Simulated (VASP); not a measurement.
# SrPb20 (Sr/Pb(110)) in VASP: single point with revPBE

Aim: the single point of SrPb20 (Sr/Pb(110)) with revPBE.

All numbers are computed with VASP 6.6.1; they aren't measurements. Logs are shortened: lines on timing, memory, paths and dates and some standing lists are left out, and cuts for length are marked.

### 1 The cell of the first run

The cell holds a slab with vacuum, 21 atoms: a = 9.900 Å, b = 7.000 Å, c = 26.843 Å, α = 90.00°, β = 90.00°, γ = 90.00°.

### 2 Single point, revPBE

File INCAR:

```
  PREC = Accurate
  ENCUT = 520
  EDIFF = 1E-7
  ISMEAR = -1
  SIGMA = 0.1
  LREAL = Auto
  LASPH = True
  NELM = 100
  ALGO = Normal
  ISIF = 2
  LWAVE = False
  LCHARG = False
  LDIPOL = True
  IDIPOL = 3
  DIPOL = 0.5 0.5 0.474
  GGA = RE
  NBANDS = 161
  KPAR = 4
```

File KPOINTS:

```
Automatic mesh
0
Gamma
  3 5 1
```

File POSCAR:

```
SrPb20
1.0
    9.9000000000      0.0000000000      0.0000000000
    0.0000000000      7.0003571338      0.0000000000
    0.0000000000      0.0000000000     26.8434684595
Pb Sr
20 1
Direct
    0.0000000000      0.0000000000      0.3352770903
    0.2500000000      0.2500000000      0.4004731841
   -0.0011710174     -0.0045262909      0.4639210868
    0.2500000000      0.2500000000      0.5263552995
   -0.0031860937     -0.0007622973      0.5933529593
    0.0000000000      0.5000000000      0.3352770903
    0.2500000000      0.7500000000      0.4004731841
   -0.0011710174      0.5045262909      0.4639210868
    0.2500000000      0.7500000000      0.5380645513
   -0.0031860937      0.5007622973      0.5933529593
    0.5000000000      0.0000000000      0.3352770903
    0.7500000000      0.2500000000      0.4004731841
    0.5011710174     -0.0045262909      0.4639210868
    0.7500000000      0.2500000000      0.5350188896
    0.5031860937     -0.0007622973      0.5933529593
    0.5000000000      0.5000000000      0.3352770903
    0.7500000000      0.7500000000      0.4004731841
    0.5011710174      0.5045262909      0.4639210868
    0.7500000000      0.7500000000      0.5383822657
    0.5031860937      0.5007622973      0.5933529593
    0.2500000000      0.2500000000      0.6542325745
```

Potentials or basis: VASP PAW PBE potentials, release 64 (Pb_d, Sr_sv).

Run with:

```console
cat potpaw_PBE.64/Pb_d/POTCAR potpaw_PBE.64/Sr_sv/POTCAR > POTCAR
mpirun -np 4 vasp_std > vasp.out
```

OUTCAR:

```text
PREC = Accurate
   ENCUT = 520
   EDIFF = 1E-7
   ISMEAR = -1
   LREAL = Auto
   LASPH = True
   NELM = 100
   ISIF = 2
   GGA = RE

 ion  position               nearest neighbor table
   1  0.000  0.000  0.335-   3 3.45   6 3.50   6 3.50   7 3.50  12 3.50  17 3.50   2 3.50
   2  0.250  0.250  0.400-   4 3.38   7 3.50   7 3.50   1 3.50  11 3.50  16 3.50   6 3.50  13 3.50
                             8 3.50  18 3.50   3 3.50
   3  0.999  0.995  0.464-   8 3.44  17 3.45   1 3.45   7 3.47   5 3.47  12 3.48   4 3.49   2 3.50
                             8 3.56  14 3.59  19 3.61   9 3.62
   4  0.250  0.250  0.526-   2 3.38  21 3.43   8 3.49  13 3.49  18 3.49   3 3.49   9 3.51   9 3.51
                            10 3.55  20 3.55   5 3.55  15 3.55
   5  0.997  0.999  0.593-  19 3.35  14 3.39   9 3.40  21 3.47   3 3.47  10 3.49  10 3.51   4 3.55

   6  0.000  0.500  0.335-   8 3.45   1 3.50   1 3.50   2 3.50  12 3.50  17 3.50   7 3.50
   7  0.250  0.750  0.400-   3 3.47   8 3.47  13 3.47  18 3.47   2 3.50   2 3.50   6 3.50  16 3.50
                             1 3.50  11 3.50   9 3.69
   8  0.999  0.505  0.464-   3 3.44  17 3.45   6 3.45   7 3.47  10 3.47  12 3.48   4 3.49   2 3.50
                             3 3.56  14 3.59  19 3.61   9 3.62
   9  0.250  0.750  0.538-   5 3.40  10 3.40  15 3.40  20 3.40   4 3.51   4 3.51   8 3.62  18 3.62
                             3 3.62  13 3.62   7 3.69
  10  0.997  0.501  0.593-  19 3.35  14 3.39   9 3.40  21 3.47   8 3.47   5 3.49   5 3.51   4 3.55

  11  0.500  0.000  0.335-  13 3.45  16 3.50  16 3.50   2 3.50   7 3.50  17 3.50  12 3.50
  12  0.750  0.250  0.400-   3 3.48   8 3.48  13 3.48  18 3.48  17 3.50  17 3.50  16 3.50   1 3.50
                            11 3.50   6 3.50  14 3.61
  13  0.501  0.995  0.464-  18 3.44  17 3.45  11 3.45   7 3.47  15 3.47  12 3.48   4 3.49   2 3.50
                            18 3.56  14 3.59  19 3.61   9 3.62
  14  0.750  0.250  0.535-   5 3.39  10 3.39  15 3.39  20 3.39  19 3.50  19 3.50  18 3.59   3 3.59
                            13 3.59   8 3.59  12 3.61
  15  0.503  0.999  0.593-  19 3.35  14 3.39   9 3.40  21 3.47  13 3.47  20 3.49  20 3.51   4 3.55

  16  0.500  0.500  0.335-  18 3.45  11 3.50  11 3.50  12 3.50  17 3.50   7 3.50   2 3.50
  17  0.750  0.750  0.400-   3 3.45   8 3.45  13 3.45  18 3.45  12 3.50  12 3.50   1 3.50  16 3.50
                            11 3.50   6 3.50  19 3.70
  18  0.501  0.505  0.464-  13 3.44  17 3.45  16 3.45   7 3.47  20 3.47  12 3.48   4 3.49   2 3.50
                            13 3.56  14 3.59  19 3.61   9 3.62
  19  0.750  0.750  0.538-   5 3.35  10 3.35  15 3.35  20 3.35  14 3.50  14 3.50   3 3.61  18 3.61
                            13 3.61   8 3.61  17 3.70
  20  0.503  0.501  0.593-  19 3.35  14 3.39   9 3.40  21 3.47  18 3.47  15 3.49  15 3.51   4 3.55

  21  0.250  0.250  0.654-   4 3.43   5 3.47  10 3.47  15 3.47  20 3.47

  LATTYP: Found a simple orthorhombic cell.
 ALAT       =     7.0003571338
 B/A-ratio  =     1.4142135624
 C/A-ratio  =     3.8345855713

  Lattice vectors:

 A1 = (   0.0000000000,  -7.0003571338,   0.0000000000)
 A2 = (   9.9000000000,   0.0000000000,   0.0000000000)
 A3 = (   0.0000000000,   0.0000000000,  26.8434684595)

Analysis of symmetry for initial positions (statically):
=====================================================================
 Subroutine PRICEL returns:
 Original cell was already a primitive cell.

 Routine SETGRP: Setting up the symmetry group for a
 simple orthorhombic supercell.

 Subroutine GETGRP returns: Found  4 space group operations
 (whereof  1 operations were pure point group operations)
 out of a pool of  8 trial point group operations.

The static configuration has the point symmetry C_1 .
 The point group associated with its full space group is C_2v.

Analysis of symmetry for dynamics (positions and initial velocities):
=====================================================================
 Subroutine PRICEL returns:
 Original cell was already a primitive cell.

 Routine SETGRP: Setting up the symmetry group for a
 simple orthorhombic supercell.

 Subroutine GETGRP returns: Found  4 space group operations
 (whereof  1 operations were pure point group operations)
 out of a pool of  8 trial point group operations.

The dynamic configuration has the point symmetry C_1 .
 The point group associated with its full space group is C_2v.

 Subroutine INISYM returns: Found  4 space group operations
 (whereof  1 operations are pure point group operations),
 and found     1 'primitive' translations

----------------------------------------------------------------------------------------

                                     Primitive cell

  volume of cell :    1860.3473

  direct lattice vectors                    reciprocal lattice vectors
     9.900000000  0.000000000  0.000000000     0.101010101  0.000000000  0.000000000
     0.000000000  7.000357134  0.000000000     0.000000000  0.142849855  0.000000000
     0.000000000  0.000000000 26.843468459     0.000000000  0.000000000  0.037253010

  length of vectors
     9.900000000  7.000357134 26.843468459     0.101010101  0.142849855  0.037253010

  position of ions in fractional coordinates (direct lattice)
     0.000000000  0.000000000  0.335277090
     0.250000000  0.250000000  0.400473184
     0.998828983  0.995473709  0.463921087
     0.250000000  0.250000000  0.526355299
     0.996813906  0.999237703  0.593352959
     0.000000000  0.500000000  0.335277090
[... 13 lines left out ...]
     0.503186094  0.500762297  0.593352959
     0.250000000  0.250000000  0.654232574

  ion indices of the primitive-cell ions
   primitive index   ion index
                 1           1
                 2           2
                 3           3
                 4           4
                 5           5
                 6           6
[... 13 lines left out ...]
                20          20
                21          21

----------------------------------------------------------------------------------------

 KPOINTS: Automatic mesh

Automatic generation of k-mesh.
 Grid dimensions read from file:
 generate k-points for:    3    5    1

 Generating k-lattice:

  Cartesian coordinates                     Fractional coordinates (reciprocal lattice)
     0.033670034  0.000000000  0.000000000     0.333333333  0.000000000  0.000000000
     0.000000000  0.028569971  0.000000000     0.000000000  0.200000000  0.000000000
     0.000000000  0.000000000  0.037253010     0.000000000  0.000000000  1.000000000

  Length of vectors
     0.033670034  0.028569971  0.037253010

  Shift w.r.t. Gamma in fractional coordinates (k-lattice)
     0.000000000  0.000000000  0.000000000

 Subroutine IBZKPT returns following result:
 ===========================================

 Found      6 irreducible k-points:

 Following reciprocal coordinates:
            Coordinates               Weight
  0.000000  0.000000  0.000000      1.000000
  0.333333  0.000000  0.000000      2.000000
  0.000000  0.200000  0.000000      2.000000
  0.333333  0.200000  0.000000      4.000000
  0.000000  0.400000  0.000000      2.000000
  0.333333  0.400000  0.000000      4.000000
   k-points           NKPTS =      6   k-points in BZ     NKDIM =      6   number of bands    NBANDS=    161
   number of dos      NEDOS =    301   number of ions     NIONS =     21
   total plane-waves  NPLWV = 864000
   dimension x,y,z NGX =    80 NGY =   54 NGZ =  200
   dimension x,y,z NGXF=   160 NGYF=  108 NGZF=  400
   ions per type =              20   1
   NGX,Y,Z   is equivalent  to a cutoff of  13.43, 12.82, 12.39 a.u.
   NGXF,Y,Z  is equivalent  to a cutoff of  26.87, 25.65, 24.77 a.u.
 SYSTEM =  unknown system
   PREC   = accura    normal or accurate (medium, high low for compatibility)
   ISTART =      0    job   : 0-new  1-cont  2-samecut
   ICHARG =      2    charge: 1-file 2-atom 10-const
   ISPIN  =      1    spin polarized calculation?
   LNONCOLLINEAR =      F non collinear calculations
   LSORBIT =      F    spin-orbit coupling
   LASPH  =      T    aspherical Exc in radial PAW
   ENCUT  =  520.0 eV  38.22 Ry    6.18 a.u.  18.41 13.02 49.91*2*pi/ulx,y,z
   NELM   =    100;   NELMIN=  2; NELMDL= -5     # of ELM steps
   EDIFF  = 0.1E-06   stopping-criterion for ELM
   LREAL  =      T    real-space projection
   EDIFFG = 0.1E-05   stopping-criterion for IOM
   NSW    =      0    number of steps for IOM
   IBRION =     -1    ionic relax: 0-MD 1-quasi-New 2-CG
   NFREE  =      0    steps in history (QN), initial steepest desc. (CG)
   ISIF   =      2    stress and relaxation
   ISYM   =      2    0-nonsym 1-usesym 2-fastsym
   POTIM  = 0.5000    time-step for ionic-motion
   TEBEG  =    0.0;   TEEND  =   0.0 temperature during run
   PSTRESS=    0.0 pullay stress
   NELECT =     290.0000    total number of electrons
   NUPDOWN=      -1.0000    fix difference up-down
   EMIN   =  10.00;   EMAX   =-10.00  energy-range for DOS
   EFERMI =   0.00;   METHOD = LEGACY
   ISMEAR =    -1;   SIGMA  =   0.10  broadening in eV -4-tet -1-fermi 0-gaus
   EFERMI_NEDOS =   21; number of points for ismear=-14 and -15
   IALGO  =     38    algorithm
   IMIX   =      4    mixing-type and parameters
     AMIX     =   0.40;   BMIX     =  1.00
     AMIX_MAG =   1.60;   BMIX_MAG =  1.00
  volume/ion in A,a.u.               =      88.59       597.82
  Fermi-wavevector in a.u.,A,eV,Ry     =   0.881068  1.664977 10.561945  0.776281
  Thomas-Fermi vector in A             =   2.001514
   LORBIT       =      0    0 simple, 1 ext, 2 COOP (PROOUT), +10 PAW based schemes
   GGA     = RE    functional components
   LHFCALC =     F    Hartree Fock is set to
   AEXX    =    0.0000 exact exchange contribution
   IVDW    =     0    specifies the selected vdW correction
   LEPSILON=     F    determine dielectric tensor
   LRPA    =     F    only Hartree local field effects (RPA)
 non-spin polarized calculation
  energy-cutoff  :      520.00
  volume of cell :     1860.35
 maximum number of plane-waves:     50136
 NGX is ok and might be reduce to    80
   NGX = 37   NGY = 27   NGZ = 99

 number of electron     289.9999954 magnetization

 dipolmoment           0.000000      0.000000     -0.420484 electrons x Angstroem

 Free energy of the ion-electron system (eV)
  ---------------------------------------------------
  ext. energy  EPLUGINS =         0.00000000
  ---------------------------------------------------
  free energy    TOTEN  =       -64.45499243 eV

  energy without entropy =      -64.13620328  energy(sigma->0) =      -64.29559785

 E-fermi :   0.4904     XC(G=0):  -4.1628

 val. band max:        0.3859797449   @ k =   0.3333   0.4000   0.0000
 cond. band min:       0.5746488926   @ k =   0.0000   0.2000   0.0000
 fundamental gap:      0.1886691477
 Fermi energy:         0.4904037705

 k-point     1 :       0.0000    0.0000    0.0000
  band No.  band energies     occupation
      1     -36.6883      2.00000
      2     -18.7601      2.00000
      3     -18.7019      2.00000
      4     -18.6440      2.00000
      5     -16.7766      2.00000
      6     -16.7673      2.00000
[... 149 lines left out ...]
    156       2.0473      0.00000
    157       2.0618      0.00000
[... 798 lines left out ...]
    156       1.6875      0.00001
    157       1.8631      0.00000
 [bands above 157 left out]

------------------------ aborting loop because EDIFF is reached ----------------------------------------

 vacuum level on the upper side and lower side of the slab       (xc-potential included)        -0.617         0.490

  FORCE on cell =-STRESS in cart. coord.  units (eV):
  Direction    XX          YY          ZZ          XY          YZ          ZX
  --------------------------------------------------------------------------------------
  -------------------------------------------------------------------------------------
  Total        5.3321301      5.7995939      1.1070197      0.0000000      0.0000000      0.0000000
  in kB        4.5921631      4.9947545      0.9533929      0.0000000      0.0000000      0.0000000
  external PRESSURE =       3.5134368 kB  Pullay stress =       0.0000000 kB

 VOLUME and BASIS-vectors are now :
 -----------------------------------------------------------------------------
  energy-cutoff  :      520.00
  volume of cell :     1860.35
      direct lattice vectors                 reciprocal lattice vectors
     9.900000000  0.000000000  0.000000000     0.101010101  0.000000000  0.000000000
     0.000000000  7.000357134  0.000000000     0.000000000  0.142849855  0.000000000
     0.000000000  0.000000000 26.843468459     0.000000000  0.000000000  0.037253010

 POSITION                                       TOTAL-FORCE (eV/Angst)
 -----------------------------------------------------------------------------------
      0.00000      0.00000      9.00000        -0.017759     -0.008317      0.161349
      2.47500      1.75009     10.75009        -0.000000      0.000000     -0.348042
      9.88841      6.96867     12.45325        -0.001575      0.001919      0.004751
      2.47500      1.75009     14.12920        -0.000000      0.000000      0.010050
      9.86846      6.99502     15.92765        -0.019589     -0.001647      0.085210
      0.00000      3.50018      9.00000        -0.017759      0.008317      0.161349
[... 13 lines left out ...]
      4.98154      3.50551     15.92765         0.019589      0.001647      0.085210
      2.47500      1.75009     17.56187        -0.000000      0.000000      0.117669
 -----------------------------------------------------------------------------------
    total drift:                               -0.000000      0.000000     -0.057524

  FREE ENERGIE OF THE ION-ELECTRON SYSTEM (eV)
  ---------------------------------------------------
  free  energy   TOTEN  =       -64.4549924278 eV

  energy  without entropy=      -64.1362032796  energy(sigma->0) =      -64.29559785

 vacuum level on the upper side and lower side of the slab         2.845         3.976
```

Run time: 32 min. Hardware: 4 MPI ranks of Intel Xeon Platinum 8559C (Emerald Rapids), shared host; peak memory 2.3 GiB.

What came out:

```
Free energy            : -64.4550 eV
Largest force          : 0.348 eV/Å
Band gap on the k mesh : zero (band 145 reaches 0.61 eV, above the bottom of band 146 at 0.35 eV)
```

Forces in eV/Å, atoms in the order of the input:
```
Pb  -0.018 -0.008  0.161
Pb   0.000  0.000 -0.348
Pb  -0.002  0.002  0.005
Pb   0.000  0.000  0.010
Pb  -0.020 -0.002  0.085
Pb  -0.018  0.008  0.161
Pb   0.000  0.000 -0.227
Pb  -0.002 -0.002  0.005
Pb   0.000  0.000  0.007
Pb  -0.020  0.002  0.085
Pb   0.018 -0.008  0.161
Pb   0.000  0.000 -0.250
Pb   0.002  0.002  0.005
Pb   0.000  0.000 -0.001
Pb   0.020 -0.002  0.085
Pb   0.018  0.008  0.161
Pb   0.000  0.000 -0.308
Pb   0.002 -0.002  0.005
Pb   0.000  0.000 -0.006
Pb   0.020  0.002  0.085
Sr   0.000  0.000  0.118
```

Caveat: the PAW data sets were made with another functional, which shifts forces and pressure a little; spin-orbit coupling is left out, which moves the levels of the heavy elements.
